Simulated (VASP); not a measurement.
```xyz
4
Lattice="1.6096 -2.7879 -0.0241 1.6096 2.7879 -0.0241 -0.0786 0.0000 5.2396" Properties=species:S:1:pos:R:3 pbc="T T T"
Ga     1.5762    -0.9288     2.5962
Ga     1.6155     0.9288    -0.0237
N      1.5347    -0.9287     4.5705
N      1.5740     0.9287     1.9507
```

Level of theory: PBE GGA, VASP's PBE PAW potentials (set 64) (plane waves; VASP). Numerical set-up: 600 eV cut-off, 8×8×4 Γ-centred mesh, Gaussian smearing of 0.050 eV, potentials Ga_d N.

**Question.** Give the stress tensor in GPa (positive for a compressed cell).

**Answer.** 
```
-0.22   0.00   2.68
 0.00  -0.06   0.00
 2.68   0.00   0.24
```
The pressure is its mean diagonal, -0.01 GPa.

The compound is GaN in the wurtzite structure. This cell was strained or had an atom moved on purpose. Symmetry was kept, so distortions that lower it aren't found.
